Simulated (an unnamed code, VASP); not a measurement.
# Cross-check of AlIn between VASP and the unnamed code, part 2 of 2

Aim: how closely do two programs agree when they are given the same cell, functional and k mesh? The cell is generated by rule, not measured, and may not be a known phase. The cell is taken from a series of runs on this material, whose earlier steps may have relaxed, scaled, displaced or heated it; both programs get it as it stands.

VASP 6.6.1 and the unnamed code.

So far: The structure; VASP: zone-centre phonons, PBE.

The structure was built from a prototype and need not be the compound's stable phase.

**3. The unnamed code: zone-centre phonons, PBE**

Level of this step: the unnamed code beside VASP: Kohn-Sham DFT, plane waves, PBE (unnamed code).

The unnamed code runs on its default PAW (the set named soft_2) files.

The same cell, functional, mesh and smearing now go to the unnamed code, which takes its cutoff from its data sets.

Contents of input.yaml:

```yaml
crystal:
  lattice:
    - [0.0, 2.8700973988, 2.8700973988]
    - [2.8700973988, 0.0, 2.8700973988]
    - [2.8700973988, 2.8700973988, 0.0]
  atoms:
    - { symbol: Al, position: [0.5, 0.5, 0.5] }
    - { symbol: In, position: [0.0, 0.0, 0.0] }
kpoints:
  mp_grid: { grid: [12, 12, 12] }
hamiltonian:
  xc: pbe
scf:
  occupations: { method: methfessel_paxton, width: 0.15 }
output:
  eigenvalues: true
phonons:
  method: dfpt
  qmesh: [4, 4, 4]
  temperatures: { t_max: 1000, t_step: 50 }
  qpath:
    path:
      - [[0.0, 0.0, 0.0], [0.5, 0.0, 0.5], [0.625, 0.25, 0.625]]
      - [[0.375, 0.375, 0.75], [0.0, 0.0, 0.0], [0.5, 0.5, 0.5], [0.5, 0.25, 0.75], [0.5, 0.0, 0.5]]
    npoints: 10
```

Launch:

```
$ dft run input.yaml --threads 4 --pin off --max-ram 8192MiB --backend cpu --events-out ev --progress --plain --runs-dir out
```

Numbers of over 12 decimals in the logs are rounded to 6 here.

Log:

```text
Engine: dft, x86_64-unknown-linux-gnu
Pseudopotentials: kind: paw
Pseudopotential: Al, paw, valence charge 3, recommended cutoff 420 eV (normal), Al.paw
Pseudopotential: In, paw, valence charge 13, recommended cutoff 420 eV (normal), In.paw
Functional definition: PBE
  parameter kappa = 0.804
  parameter beta = 0.066725
  exchange = pbe_x(kappa = kappa, mu = beta*pi^2/3)
  correlation = pbe_c(beta = beta)
Crystal: 2 atoms, lattice volume = 47.285 Å³
Basis set: ecut = 420 eV, 941 PW (Γ), exchange–correlation on 60×60×60 points (8 copies of the dense FFT grid, shifted against one another)
Bands: 12, of which v1, the nominal top of the filled ones, is band 8 counted from 1 (7 counted from 0)
Symmetry: 48 space group operations
k-points: 72 of 1728
Non-local potential: Al, projectors of the file, l = 0: 2, l = 1: 2, l = 2: 1
Non-local potential: In, projectors of the file, l = 0: 2, l = 1: 2, l = 2: 2, l = 3: 2
PAW form: soft (Blöchl's): semilocal exchange-correlation on the pseudo side does not see the compensation charge
PAW one-centre angular grid: Al, 110 points (default); XC on 64 Gauss nodes
PAW one-centre angular grid: In, 590 points (default); XC on 64 Gauss nodes
Initial density: superposition of atomic densities (neutral atoms: chi_scale 0, normalization atom), corrected by the library's trained network
Initial wavefunctions: pseudopotential atomic-orbital guess
Functional: x = pbe(κ = 0.804, μ = 0.219515), c = pbe(β = 0.066725)
SCF iter   1: F=—  HF=-6134.763597 eV  |F-HF|=—  |Δ(HF+E_count)|=         —  Δρ=1.45e-3  dr2=1.00e-3  ethr=1.77e-3  ⟨swp⟩=5.3  Hψ=5315  notcnv=0
preconditioner: auto → Kerker (q_TF=auto, 2.277 Å⁻¹)  [metal: Δε(μ)=0.080 eV  Ē_g=14.435 eV  σ=0.150 eV  W_gap=0.42  n_scr=14 (ndim 8)  ℏωp=21.6 eV  f_vac=0.000  D(μ)=0.59/eV (n_scr^D=0)]
SCF iter   2: F=—  HF=-6134.762837 eV  |F-HF|=—  |Δ(HF+E_count)|=   7.60e-4  S|Δr|=    0.00e0  Δρ=8.89e-4  dr2=5.84e-4  ethr=6.28e-6  ⟨swp⟩=2.3  Hψ=1840  notcnv=0
SCF iter   3: F=—  HF=-6134.762835 eV  |F-HF|=—  |Δ(HF+E_count)|=   1.43e-6  S|Δr|=    0.00e0  Δρ=5.08e-4  dr2=1.28e-4  ethr=3.65e-6  ⟨swp⟩=2.1  Hψ=1416  notcnv=0
SCF iter   4: F=—  HF=-6134.762844 eV  |F-HF|=—  |Δ(HF+E_count)|=   8.76e-6  S|Δr|=    0.00e0  Δρ=2.42e-4  dr2=1.97e-5  ethr=8.00e-7  ⟨swp⟩=1.3  Hψ=920  notcnv=0
SCF iter   5: F=—  HF=-6134.762839 eV  |F-HF|=—  |Δ(HF+E_count)|=   5.40e-6  S|Δr|=    0.00e0  Δρ=4.59e-5  dr2=8.54e-7  ethr=1.23e-7  ⟨swp⟩=2.0  Hψ=1218  notcnv=0
SCF iter   6: F=—  HF=-6134.762838 eV  |F-HF|=—  |Δ(HF+E_count)|=   1.00e-6  S|Δr|=    0.00e0  Δρ=3.33e-6  dr2=2.98e-9  ethr=5.34e-9  ⟨swp⟩=2.0  Hψ=1400  notcnv=0
SCF iter   7: F=—  HF=-6134.762838 eV  |F-HF|=—  |Δ(HF+E_count)|=   2.57e-9  S|Δr|=    0.00e0  Δρ=1.76e-6  dr2=1.04e-9  ethr=1.86e-11  ⟨swp⟩=2.0  Hψ=1055  notcnv=0
SCF iter   8: F=-6134.762838 eV  HF=-6134.762838 eV  |F-HF|=0.00e0  |Δ(HF+E_count)|=  1.38e-10  S|Δr|=    0.00e0  Δρ=1.34e-7  dr2=7.66e-12  ethr=1.00e-12  ⟨swp⟩=5.1  Hψ=4213  notcnv=0
SCF 1 converged in 8 iterations: F = -6134.762838 eV  dr2 = 7.66e-12
  greatest PAW one-centre occupation: 0.980 electrons in one spin orbital (limit 2), on the In atom at site 1 (counted from 0), in its partial waves of l = 2
Initial density: read from a saved state, or passed on in memory by an earlier SCF of this step, an earlier step, the calling program or the single point that the run made first
iter 1 solved again at ethr=4.83e-7 eV; its pass at ethr=3.10e-3 eV (dr2=7.72e-5 eV) is discarded
SCF iter   1: F=—  HF=-6134.762838 eV  |F-HF|=—  |Δ(HF+E_count)|=         —  Δρ=9.39e-7  dr2=1.90e-10  ethr=4.83e-7  ⟨swp⟩=2.3  Hψ=7400  notcnv=0
eigensolver tolerance schedule: the retry pair's looser diagonalisation over-reported the residual by 405600.40 of it (diagonalisation noise at an unbounded share of the residual, at the tolerance the schedule requests for it); recorded, not acted on — ethr = c·dr2/N_el stays at c = 1.0e-1
preconditioner: auto → Kerker (q_TF=auto, 2.277 Å⁻¹)  [metal: Δε(μ)=0.080 eV  Ē_g=14.449 eV  σ=0.150 eV  W_gap=0.42  n_scr=14 (ndim 8)  ℏωp=21.6 eV  f_vac=0.000  D(μ)=0.59/eV (n_scr^D=0)]
SCF iter   2: F=—  HF=-6134.762838 eV  |F-HF|=—  |Δ(HF+E_count)|=   8.92e-7  S|Δr|=    0.00e0  Δρ=5.74e-7  dr2=7.52e-11  ethr=1.19e-12  ⟨swp⟩=3.7  Hψ=2101  notcnv=0
SCF iter   3: F=—  HF=-6134.762838 eV  |F-HF|=—  |Δ(HF+E_count)|=  3.37e-11  S|Δr|=    0.00e0  Δρ=3.32e-7  dr2=2.40e-11  ethr=1.00e-12  ⟨swp⟩=1.1  Hψ=899  notcnv=0
SCF iter   4: F=-6134.762838 eV  HF=-6134.762838 eV  |F-HF|=0.00e0  |Δ(HF+E_count)|=  1.09e-11  S|Δr|=    0.00e0  Δρ=1.61e-7  dr2=5.63e-12  ethr=1.00e-12  ⟨swp⟩=2.8  Hψ=2549  notcnv=0
SCF 2 converged in 4 iterations: F = -6134.762838 eV  dr2 = 5.63e-12
phonons: the bands overlap, so this run is a metal and interpolates without the dipole-dipole term. If the crystal is really an insulator or semiconductor, its LO-TO splitting is missing
NSCF: frozen V_eff on 72 k-points
NSCF: frozen V_eff on 163 k-points
DFPT response loops at q = (0, 0, 0) (fractional): preconditioner auto → Kerker (q_TF=auto, 2.277 Å⁻¹) (partly filled bands, converged f_vac=0.000); β = 1.00, the filter's whole step (`scf.mixing.beta` (0.50) is not read by the response loops under this deck's `scf.mixing.preconditioner`; to damp them name `kerker` or `kerker_dos`, under which they read `scf.mixing.beta`, and type it under 1.00, their step now; both keys bind the ground state too); Broyden in place of MSR1
NSCF: frozen V_eff on 1872 k-points
DFPT response loops at q = (0, 0, 0.25) (fractional): mixed as the last ones told, above
NSCF: frozen V_eff on 952 k-points
DFPT response loops at q = (0, 0, -0.5) (fractional): mixed as the last ones told, above
NSCF: frozen V_eff on 1020 k-points
DFPT response loops at q = (0, 0.25, 0.25) (fractional): mixed as the last ones told, above
NSCF: frozen V_eff on 3456 k-points
DFPT response loops at q = (0, 0.25, -0.5) (fractional): mixed as the last ones told, above
NSCF: frozen V_eff on 1872 k-points
DFPT response loops at q = (0, 0.25, -0.25) (fractional): mixed as the last ones told, above
NSCF: frozen V_eff on 560 k-points
DFPT response loops at q = (0, -0.5, -0.5) (fractional): mixed as the last ones told, above
NSCF: frozen V_eff on 1020 k-points
DFPT response loops at q = (0.25, -0.5, -0.25) (fractional): mixed as the last ones told, above
SCF converged after 8 iterations
Stability not checked: this state was not tested for a lower state beside it, because cold or Methfessel-Paxton smearing, or corrected tetrahedra, fill the levels in a way that the test cannot read (fill_not_monotonic; see scf.lower_state_search)
Free energy (F): -6134.762838 eV
Harris-Foulkes:  -6134.762838 eV  (|F-HF|=0.00e0)
Internal energy: -6134.764004 eV  (E = F + TS)
E sigma→0 (E₀):  -6134.763129 eV
Entropy (-TS):   0.001166 eV (0.583 meV/atom)
Fermi energy:    7.880920 eV
--- Per-component energies (eV) ---
  E_band       = -40.056943
  E_kinetic    = 262.770050
  E_local      = -1290.528944  (includes V_loc(G=0)·N_el)
  E_nonlocal   = 376.784586
  E_hartree    = 521.128717
  E_xc         = -254.565169
  E_vxc        = -127.519053  (∫ρ·V_xc dr)
  E_paw        = -4620.114012  (= ΣΔE_a)
  E_vpaw       = -303.821140  (= ΣTr[D̂ρ^β])
  E_aug_tail   = 0.000023  (compensation charges beyond the density's cutoff)
  E_ewald      = -1130.239255
  E_smearing   = 0.001166  (= −TS)
  E_closure    = -0.000000  (closes the sum)
  Σ components = -6134.762838   (vs F -6134.762838, Δ=0.00e0)
--- Band table (eV; the first three rows and the last of 72) ---
  k-point 0: bands = [... 4 lower, -6.4871, -1.5384, 10.2845, 10.2845, 10.2845, 12.7820, 14.3945, 14.3945]
  k-point 1: bands = [... 4 lower, -6.4840, -1.4415, 9.3898, 10.2542, 10.2542, 13.1782, 14.3606, 14.5582]
  k-point 2: bands = [... 4 lower, -6.4744, -1.1503, 7.8018, 10.1974, 10.1974, 13.0411, 14.0295, 14.0295]
  k-point 71: bands = [... 4 lower, -6.4018, 3.3175, 4.0493, 5.2118, 5.2118, 12.7685, 12.9448, 14.9797]
--- Phonons (Γ-DFPT): 2 representative perturbations + reference (Σ response iterations 6) ---
  ASR residual: 1.528e-4 → 0.000e0 eV/Å²; symmetrization residual: 4.171e-7 eV/Å²
  ASR residual per site (eV/Å²): 1.53e-5 1.53e-4
  Γ frequencies (cm⁻¹): 0.00 0.00 0.00 211.59 211.59 211.59
--- Phonons (arbitrary-q DFPT): 8 irreducible q on the 4×4×4 mesh ---
  q = [0.0000, 0.0000, 0.0000] (star 1, of the zone-centre solve; hermiticity 2.32e-7, symmetrization 6.58e-12): -0.00 -0.00 -0.00 211.59 211.59 211.59
  q = [0.0000, 0.0000, 0.2500] (star 8, 2 solved perturbations on 936 of 1728 k-point pairs; hermiticity 2.28e-6, symmetrization 3.91e-12): 56.46 56.46 60.72 188.73 188.73 191.86
  q = [0.0000, 0.0000, -0.5000] (star 4, 2 solved perturbations on 476 of 1728 k-point pairs; hermiticity 1.16e-13, symmetrization 5.91e-12): 86.90 86.90 96.73 155.26 155.26 156.99
  q = [0.0000, 0.2500, 0.2500] (star 6, 4 solved perturbations in 1608 linear systems a pass and spin channel, the states on 510 of 1728 k-point pairs; hermiticity 1.83e-6, symmetrization 5.57e-13): -27.36 -27.36 82.52 162.45 210.23 210.23
  q = [0.0000, 0.2500, -0.5000] (star 24, 4 solved perturbations in 5328 linear systems a pass and spin channel, the states on 1728 of 1728 k-point pairs; hermiticity 3.14e-6, symmetrization 1.07e-12): -32.65 36.61 49.53 196.37 197.26 200.89
  q = [0.0000, 0.2500, -0.2500] (star 12, 4 solved perturbations in 2892 linear systems a pass and spin channel, the states on 936 of 1728 k-point pairs; hermiticity 2.48e-6, symmetrization 1.45e-12): -46.25 84.29 86.06 158.47 164.04 219.91
  q = [0.0000, -0.5000, -0.5000] (star 3, 4 solved perturbations in 886 linear systems a pass and spin channel, the states on 280 of 1728 k-point pairs; hermiticity 4.41e-6, symmetrization 2.03e-13): -52.96 -38.81 -38.81 216.18 216.18 232.25
  q = [0.2500, -0.5000, -0.2500] (star 6, 4 solved perturbations in 1544 linear systems a pass and spin channel, the states on 510 of 1728 k-point pairs; hermiticity 3.57e-6, symmetrization 1.09e-12): -54.37 -54.37 84.16 153.46 223.62 223.62
  sum rule: each row above includes the acoustic sum rule's correction from the zone centre's row sums; it moved no ω² by more than (0.60 cm⁻¹)²
  mesh force constants: q→R imaginary residual 9.46e-18; ASR residual 1.528e-4 → 0.000e0 eV/Å²; symmetrization residual 3.109e-15 eV/Å²
  interpolated dispersion: 62 rows × 6 modes
  density of states and harmonic sums: on the 20×20×20 q-mesh, interpolated from the force constants of a 4×4×4 supercell (no non-analytic term)
  largest difference from the sums on the solved wave vectors: F 2.06e-2 eV, S 2.17e-5 and C_V 2.04e-6 eV/K
  zero-point energy: 0.042887 eV/cell   skipped modes (ω ≤ 0): 291, of them read as no rigid motion or as one in doubt: 288 (1.112e0 modes/cell left out, lowest -57.52 cm⁻¹)   left out of the sums: 1.85e-1 of the cell's modes: C_V's classical limit lies that fraction below 3 k_B per atom; for a crystal, a wire or a layer, F and S can be off by more, and a phonons.interpolated_qmesh denser along its periods is the remedy for the sampling
```

Elapsed: 3.3 min, on 4 threads of Intel Xeon Platinum 8259CL at 2.50GHz (Skylake/Cascade Lake), shared host; peak memory 2.5 GiB.

**4. Comparison**

Known differences besides the potentials themselves: VASP's run holds the zone centre alone; the cutoff is 420 eV in the unnamed code and 500 eV in VASP. Total energies have different zeros and are not compared.

Compared:

| quantity | unnamed code | VASP | difference |
| --- | --- | --- | --- |
| optical mode 1 to 3 (cm⁻¹) | 211.6 | 211.4 | +0.09 % |

Modes are paired by rising frequency, not by their patterns, so a pair may set unlike modes beside each other; they are those without the splitting of longitudinal modes.

**5. Results**

```yaml
r_m_s_difference_of_the_optical_zone_centre_modes_each_program_s_sorted_by_frequency_zone_centre_phonons_pbe: 0.19 cm⁻¹
```

The r.m.s. difference of the optical zone-centre modes, each program's sorted by frequency is 0.19 cm⁻¹ (zone-centre phonons, PBE). How closely two codes agree says nothing of how well the functional describes the real material.

[Lines on the potential files, build, host, timing and source positions are cut from VASP's logs without a mark.]

[Logs are printed without paths, hosts, clocks, repeated set-up lines and the standing remarks that a program may print on its own settings, such as how far it seeks lower states.]

[Hosts, paths, dates, database ids (printed as entryN), source tags and the programs' standing remarks are cut or masked in the printed files.]

[VASP runs that did not converge can be left out without a line of their own.]
